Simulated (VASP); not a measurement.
The cell holds one ZrC (rock salt) (100) slab, with vacuum along c, ions free to move until forces fall under 0.03 eV/Å, no reconstruction beyond this cell, dipole correction on.

Data:

```
ZrC
1.0
    3.33109     0.00000     0.00000
    0.00000     3.33109     0.00000
    0.00000     0.00000    24.45643
Zr C
4 4
Direct
  0.00000   0.50000   0.35927
  0.50000   0.00000   0.45258
  0.00000   0.50000   0.54742
  0.50000   0.00000   0.64073
  0.00000   0.50000   0.45154
  0.50000   0.00000   0.35585
  0.00000   0.50000   0.64415
  0.50000   0.00000   0.54846
```

These are PBE GGA, VASP's PBE PAW potentials (set 64) (plane waves; VASP) values and carry that method's errors. Settings: 450 eV cut-off, 8×8×1 Γ-centred mesh, first-order Methfessel-Paxton smearing of 0.10 eV, potentials Zr_sv C.

Slab and bulk use different k-meshes, so the surface energy is good to a few per cent at best.

Problem. Predict its surface energy, work function, band gap (on the k-mesh).

Solution. 
surface energy: 1.61 J/m²
work function: 3.96 eV
band gap (on the k-mesh): none (metal, semimetal or under 0.01 eV)

The cell is a thin slab with vacuum, built from ZrC (rock salt): (100) face.
